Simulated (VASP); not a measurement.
```yaml
crystal:
  lattice:
    - [0.00000, 3.49557, 2.16875]
    - [1.25312, 0.00000, 2.16875]
    - [1.25312, 3.49557, 0.00000]
  atoms:
    - { symbol: B, position: [0.00009, 0.00009, 0.99991] }
    - { symbol: N, position: [0.66661, 0.66661, 0.33339] }
```

Computed with PBEsol GGA, VASP's PBE PAW potentials (set 64) (plane waves; VASP). Settings: 520 eV cut-off, 13×13×13 Γ-centred mesh, Gaussian smearing of 0.010 eV, potentials B N.

The job: BN (space group Fmm2), 2 atoms, PBEsol, DFPT for ε, Born charges and Γ modes, 520 eV, 13×13×13 Γ-centred mesh. Roughly how much core time does it take on a busy server core?

About 30 core-minutes (one run on a shared machine, a rough figure). It had 343 irreducible k-points, 8 bands, up to 529 plane waves and 156 electronic steps.

The structure comes from a computed database's BN entry (Fmm2); how it stands against other phases isn't given here. It was relaxed first.
